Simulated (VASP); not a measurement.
# CdSnAs2 (P3m1) in VASP: a series of runs

Aim: see how the results for CdSnAs2 move with the level of theory and the settings. Levels: PBE, r2SCAN. Tasks: single point.

All numbers are computed with VASP 6.6.1; they aren't measurements. Logs are shortened: lines on timing, memory, paths and dates and some standing lists are left out, and cuts for length are marked.

### Step 1. The cell of the first run

The structure is trigonal, space group P3m1 (No. 156). The conventional cell has a = 4.330 Å, b = 4.330 Å, c = 7.076 Å, α = 90.00°, β = 90.00°, γ = 120.00°. Within 3.4 Å of Cd (site symmetry 3m) lie 4 As at 2.58 to 2.78 Å. Within 3.4 Å of Sn (site symmetry 3m) lie 4 As at 2.56 to 2.73 Å. Within 3.6 Å of As (site symmetry 3m) lie 3 Sn at 2.73 Å and 1 Cd at 2.78 Å. As (site symmetry 3m) has 1 Sn at 2.56 Å and 3 Cd at 2.58 Å within 3.4 Å.

### Step 2. Single point, PBE

Input file INCAR:

```
SYSTEM = CdSnAs2
ALGO = Normal
EDIFF = 1E-6
ENCUT = 520
GGA = PE
ISIF = 2
ISMEAR = -1
LASPH = .TRUE.
LCHARG = .TRUE.
LELF = .TRUE.
LREAL = .FALSE.
LVHAR = .TRUE.
LWAVE = .FALSE.
NBANDS = 26
NELM = 100
PREC = Accurate
SIGMA = 0.02
```

Input file KPOINTS:

```
k-points
0
G
  12 12 4
  0 0 0
```

Input file POSCAR:

```
CdSnAs2
1.0
    4.3300969895      0.0000000000      0.0000000000
   -2.1650484948      3.7499739938      0.0000000000
    0.0000000000      0.0000000000      7.0758527829
Cd Sn As
1 1 2
Direct
    0.3333333333      0.6666666667     -0.0249435661
    0.6666666667      0.3333333333      0.5226451692
    0.3333333333      0.6666666667      0.3675737399
    0.6666666667      0.3333333333      0.8847246570
```

Potentials or basis: VASP PAW PBE potentials, release 64 (Cd, Sn_d, As).

Launch:

```bash
cat potpaw_PBE.64/Cd/POTCAR potpaw_PBE.64/Sn_d/POTCAR potpaw_PBE.64/As/POTCAR > POTCAR
mpirun -np 1 vasp_std > vasp.out
```

OUTCAR:

```text
SYSTEM = CdSnAs2
   EDIFF = 1E-6
   ENCUT = 520
   GGA = PE
   ISIF = 2
   ISMEAR = -1
   LASPH = .TRUE.
   LREAL = .FALSE.
   NELM = 100
   PREC = Accurate

 ion  position               nearest neighbor table
   1  0.333  0.667  0.975-   4 2.58   4 2.58   4 2.58   3 2.78
   2  0.667  0.333  0.523-   4 2.56   3 2.73   3 2.73   3 2.73
   3  0.333  0.667  0.368-   2 2.73   2 2.73   2 2.73   1 2.78
   4  0.667  0.333  0.885-   2 2.56   1 2.58   1 2.58   1 2.58

  LATTYP: Found a hexagonal cell.
 ALAT       =     4.3300969895
 C/A-ratio  =     1.6341095361

  Lattice vectors:

 A1 = (   4.3300969895,   0.0000000000,   0.0000000000)
 A2 = (  -2.1650484948,   3.7499739938,   0.0000000000)
 A3 = (   0.0000000000,   0.0000000000,   7.0758527829)

Analysis of symmetry for initial positions (statically):
=====================================================================
 Subroutine PRICEL returns:
 Original cell was already a primitive cell.

 Routine SETGRP: Setting up the symmetry group for a
 hexagonal supercell.

 Subroutine GETGRP returns: Found  6 space group operations
 (whereof  6 operations were pure point group operations)
 out of a pool of 24 trial point group operations.

The static configuration has the point symmetry C_3v.

Analysis of symmetry for dynamics (positions and initial velocities):
=====================================================================
 Subroutine PRICEL returns:
 Original cell was already a primitive cell.

 Routine SETGRP: Setting up the symmetry group for a
 hexagonal supercell.

 Subroutine GETGRP returns: Found  6 space group operations
 (whereof  6 operations were pure point group operations)
 out of a pool of 24 trial point group operations.

The dynamic configuration has the point symmetry C_3v.

 Subroutine INISYM returns: Found  6 space group operations
 (whereof  6 operations are pure point group operations),
 and found     1 'primitive' translations

----------------------------------------------------------------------------------------

                                     Primitive cell

  volume of cell :     114.8959

  direct lattice vectors                    reciprocal lattice vectors
     4.330096990  0.000000000  0.000000000     0.230941709  0.133334258  0.000000000
    -2.165048495  3.749973994  0.000000000     0.000000000  0.266668516  0.000000000
     0.000000000  0.000000000  7.075852783     0.000000000  0.000000000  0.141325722

  length of vectors
     4.330096990  4.330096990  7.075852783     0.266668516  0.266668516  0.141325722

  position of ions in fractional coordinates (direct lattice)
     0.333333333  0.666666667  0.975056434
     0.666666667  0.333333333  0.522645169
     0.333333333  0.666666667  0.367573740
     0.666666667  0.333333333  0.884724657

  ion indices of the primitive-cell ions
   primitive index   ion index
                 1           1
                 2           2
                 3           3
                 4           4

----------------------------------------------------------------------------------------

 KPOINTS: k-points

Automatic generation of k-mesh.
 Grid dimensions read from file:
 generate k-points for:   12   12    4

 Generating k-lattice:

  Cartesian coordinates                     Fractional coordinates (reciprocal lattice)
     0.019245142  0.011111188  0.000000000     0.083333333  0.000000000  0.000000000
     0.000000000  0.022222376  0.000000000     0.000000000  0.083333333  0.000000000
     0.000000000  0.000000000  0.035331430     0.000000000  0.000000000  0.250000000

  Length of vectors
     0.022222376  0.022222376  0.035331430

  Shift w.r.t. Gamma in fractional coordinates (k-lattice)
     0.000000000  0.000000000  0.000000000

 Subroutine IBZKPT returns following result:
 ===========================================

 Found     69 irreducible k-points:

 Following reciprocal coordinates:
            Coordinates               Weight
  0.000000  0.000000  0.000000      1.000000
  0.083333  0.000000  0.000000      6.000000
  0.166667  0.000000  0.000000      6.000000
  0.250000  0.000000  0.000000      6.000000
  0.333333  0.000000  0.000000      6.000000
  0.416667 -0.000000  0.000000      6.000000
[... 16 lines left out ...]
  0.166667  0.000000  0.250000      6.000000
  0.000000  0.166667  0.250000      6.000000
 [... further k-points ...]
   k-points           NKPTS =     69   k-points in BZ     NKDIM =     69   number of bands    NBANDS=     26
   number of dos      NEDOS =    301   number of ions     NIONS =      4
   total plane-waves  NPLWV =  55296
   dimension x,y,z NGX =    32 NGY =   32 NGZ =   54
   dimension x,y,z NGXF=    64 NGYF=   64 NGZF=  108
   ions per type =               1   1   2
   NGX,Y,Z   is equivalent  to a cutoff of  12.29, 12.29, 12.69 a.u.
   NGXF,Y,Z  is equivalent  to a cutoff of  24.57, 24.57, 25.37 a.u.
 SYSTEM =  CdSnAs2
   PREC   = accura    normal or accurate (medium, high low for compatibility)
   ISTART =      0    job   : 0-new  1-cont  2-samecut
   ICHARG =      2    charge: 1-file 2-atom 10-const
   ISPIN  =      1    spin polarized calculation?
   LNONCOLLINEAR =      F non collinear calculations
   LSORBIT =      F    spin-orbit coupling
   LASPH  =      T    aspherical Exc in radial PAW
   ENCUT  =  520.0 eV  38.22 Ry    6.18 a.u.   8.05  8.05 13.16*2*pi/ulx,y,z
   NELM   =    100;   NELMIN=  2; NELMDL= -5     # of ELM steps
   EDIFF  = 0.1E-05   stopping-criterion for ELM
   LREAL  =      F    real-space projection
[... 7 lines left out ...]
   TEBEG  =    0.0;   TEEND  =   0.0 temperature during run
   PSTRESS=    0.0 pullay stress
   NELECT =      36.0000    total number of electrons
   NUPDOWN=      -1.0000    fix difference up-down
   EMIN   =  10.00;   EMAX   =-10.00  energy-range for DOS
   EFERMI =   0.00;   METHOD = LEGACY
   ISMEAR =    -1;   SIGMA  =   0.02  broadening in eV -4-tet -1-fermi 0-gaus
   EFERMI_NEDOS =   21; number of points for ismear=-14 and -15
   IALGO  =     38    algorithm
   IMIX   =      4    mixing-type and parameters
     AMIX     =   0.40;   BMIX     =  1.00
     AMIX_MAG =   1.60;   BMIX_MAG =  1.00
  volume/ion in A,a.u.               =      28.72       193.84
  Fermi-wavevector in a.u.,A,eV,Ry     =   1.111921  2.101227 16.821826  1.236369
  Thomas-Fermi vector in A             =   2.248490
   LORBIT       =      0    0 simple, 1 ext, 2 COOP (PROOUT), +10 PAW based schemes
   GGA     = PE    functional components
   LHFCALC =     F    Hartree Fock is set to
   AEXX    =    0.0000 exact exchange contribution
   IVDW    =     0    specifies the selected vdW correction
   LEPSILON=     F    determine dielectric tensor
   LRPA    =     F    only Hartree local field effects (RPA)
 non-spin polarized calculation
  energy-cutoff  :      520.00
  volume of cell :      114.90
 maximum number of plane-waves:      3118
   NGX = 17   NGY = 17   NGZ = 27

 number of electron      36.0000001 magnetization

 Free energy of the ion-electron system (eV)
  ---------------------------------------------------
  ext. energy  EPLUGINS =         0.00000000
  ---------------------------------------------------
  free energy    TOTEN  =       -14.16227596 eV

  energy without entropy =      -14.16100259  energy(sigma->0) =      -14.16163927

 E-fermi :   3.4646     XC(G=0):  -8.9519

 val. band max:        3.4586828719   @ k =   0.0833   0.0000   0.2500
 cond. band min:       3.4974630212   @ k =   0.0833   0.0000   0.2500
 fundamental gap:      0.0387801493
 Fermi energy:         3.4645909810

 k-point     1 :       0.0000    0.0000    0.0000
  band No.  band energies     occupation
      1     -18.6203      2.00000
      2     -18.6203      2.00000
      3     -18.6023      2.00000
      4     -18.5627      2.00000
      5     -18.5627      2.00000
      6      -8.9328      2.00000
[... 18 lines left out ...]
     25       9.3081      0.00000
     26       9.8779      0.00000

 k-point     2 :       0.0833    0.0000    0.0000
  band No.  band energies     occupation
      1     -18.6209      2.00000
      2     -18.6194      2.00000
      3     -18.6015      2.00000
      4     -18.5632      2.00000
      5     -18.5628      2.00000
      6      -8.8809      2.00000
[... 18 lines left out ...]
     25       9.5167      0.00000
     26       9.9012      0.00000

 k-point     3 :       0.1667    0.0000    0.0000
  band No.  band energies     occupation
      1     -18.6227      2.00000
      2     -18.6168      2.00000
      3     -18.5995      2.00000
      4     -18.5645      2.00000
      5     -18.5631      2.00000
      6      -8.7300      2.00000
[... 18 lines left out ...]
     25       9.2640      0.00000
     26      10.0140      0.00000

 k-point     4 :       0.2500    0.0000    0.0000
  band No.  band energies     occupation
      1     -18.6250      2.00000
      2     -18.6134      2.00000
      3     -18.5969      2.00000
      4     -18.5662      2.00000
      5     -18.5634      2.00000
      6      -8.4958      2.00000
[... 18 lines left out ...]
     25       9.5560      0.00000
     26       9.9408      0.00000

 k-point     5 :       0.3333    0.0000    0.0000
  band No.  band energies     occupation
      1     -18.6273      2.00000
      2     -18.6100      2.00000
      3     -18.5942      2.00000
      4     -18.5678      2.00000
      5     -18.5637      2.00000
      6      -8.2122      2.00000
[... 18 lines left out ...]
     25       9.7388      0.00000
     26      10.3211      0.00000

 k-point     6 :       0.4167   -0.0000    0.0000
  band No.  band energies     occupation
      1     -18.6289      2.00000
      2     -18.6074      2.00000
      3     -18.5923      2.00000
      4     -18.5690      2.00000
      5     -18.5639      2.00000
      6      -7.9463      2.00000
[... 427 lines left out ...]
 k-point    21 :       0.0833    0.0000    0.2500
  band No.  band energies     occupation
      1     -18.6209      2.00000
      2     -18.6194      2.00000
      3     -18.6015      2.00000
      4     -18.5632      2.00000
      5     -18.5628      2.00000
      6      -8.8219      2.00000
[... 18 lines left out ...]
     25       9.2346      0.00000
     26       9.7482      0.00000

 k-point    22 :       0.0000    0.0833    0.2500
  band No.  band energies     occupation
      1     -18.6209      2.00000
      2     -18.6194      2.00000
      3     -18.6015      2.00000
      4     -18.5632      2.00000
      5     -18.5628      2.00000
      6      -8.8219      2.00000
[... 18 lines left out ...]
     25       9.2169      0.00000
     26       9.7685      0.00000

 k-point    23 :       0.1667    0.0000    0.2500
  band No.  band energies     occupation
      1     -18.6227      2.00000
      2     -18.6168      2.00000
      3     -18.5995      2.00000
      4     -18.5645      2.00000
      5     -18.5631      2.00000
      6      -8.6720      2.00000
[... 18 lines left out ...]
     25       9.7473      0.00000
     26       9.7919      0.00000

 k-point    24 :       0.0000    0.1667    0.2500
  band No.  band energies     occupation
      1     -18.6227      2.00000
      2     -18.6168      2.00000
      3     -18.5995      2.00000
      4     -18.5645      2.00000
      5     -18.5631      2.00000
      6      -8.6717      2.00000
[... 18 lines left out ...]
     25       9.6035      0.00000
     26       9.7069      0.00000

 [... further k-points ...]

------------------------ aborting loop because EDIFF is reached ----------------------------------------

  FORCE on cell =-STRESS in cart. coord.  units (eV):
  Direction    XX          YY          ZZ          XY          YZ          ZX
  --------------------------------------------------------------------------------------
  -------------------------------------------------------------------------------------
  Total        1.3860938      1.3860938      1.4768389     -0.0000000      0.0000000      0.0000000
  in kB       19.3285166     19.3285166     20.5939211     -0.0000000      0.0000000      0.0000000
  external PRESSURE =      19.7503181 kB  Pullay stress =       0.0000000 kB

 VOLUME and BASIS-vectors are now :
 -----------------------------------------------------------------------------
  energy-cutoff  :      520.00
  volume of cell :      114.90
      direct lattice vectors                 reciprocal lattice vectors
     4.330096990  0.000000000  0.000000000     0.230941709  0.133334258  0.000000000
    -2.165048495  3.749973994  0.000000000     0.000000000  0.266668516  0.000000000
     0.000000000  0.000000000  7.075852783     0.000000000  0.000000000  0.141325722

 POSITION                                       TOTAL-FORCE (eV/Angst)
 -----------------------------------------------------------------------------------
     -0.00000      2.49998      6.89936        -0.000000     -0.000000      0.036230
      2.16505      1.24999      3.69816         0.000000      0.000000     -0.073520
     -0.00000      2.49998      2.60090        -0.000000     -0.000000     -0.154347
      2.16505      1.24999      6.26018        -0.000000      0.000000      0.191637
 -----------------------------------------------------------------------------------
    total drift:                                0.000000     -0.000000      0.000331

  FREE ENERGIE OF THE ION-ELECTRON SYSTEM (eV)
  ---------------------------------------------------
  free  energy   TOTEN  =       -14.1622759587 eV

  energy  without entropy=      -14.1610025872  energy(sigma->0) =      -14.16163927
```

Wall time 1.8 min (1 thread of Intel Xeon 6975P-C (Granite Rapids), shared host); peak memory 0.38 GiB.

What came out:

| Property | Result |
| --- | --- |
| Free energy | -14.1623 eV |
| Pressure | 2.0 GPa |
| Largest force | 0.192 eV/Å |
| Band gap on the k mesh | zero (bands 18 and 19 overlap by 0.25 eV) |

Forces on the atoms (eV/Å):
```
Cd   0.000  0.000  0.036
Sn   0.000  0.000 -0.074
As   0.000  0.000 -0.154
As   0.000  0.000  0.192
```

Levels at points of the mesh, in eV from the Fermi level:
| k point | band 15 | band 16 | band 17 | band 18 | band 19 | band 20 | band 21 | band 22 |
| --- | --- | --- | --- | --- | --- | --- | --- | --- |
| (0.00, 0.00, 0.00) | -1.85 | -1.53 | -0.54 | 0.21 | 0.21 | 1.07 | 2.42 | 2.42 |
| (0.50, 0.00, 0.00) | -3.92 | -3.03 | -2.37 | -0.91 | 0.33 | 2.48 | 3.09 | 3.58 |
| (0.00, 0.00, 0.50) | -1.74 | -1.74 | -0.32 | -0.05 | -0.05 | 2.05 | 2.60 | 2.60 |
| (0.50, 0.00, 0.50) | -2.86 | -2.71 | -1.79 | -1.27 | 0.26 | 1.12 | 2.96 | 3.32 |

Caveat: semilocal functionals underestimate gaps, and a narrow one can read as zero; spin-orbit coupling is left out, which moves the levels of the heavy elements.

(Part 1 of 3 ends here.)

The gap in the log of VASP goes by the Fermi energy; the results here count the filled bands.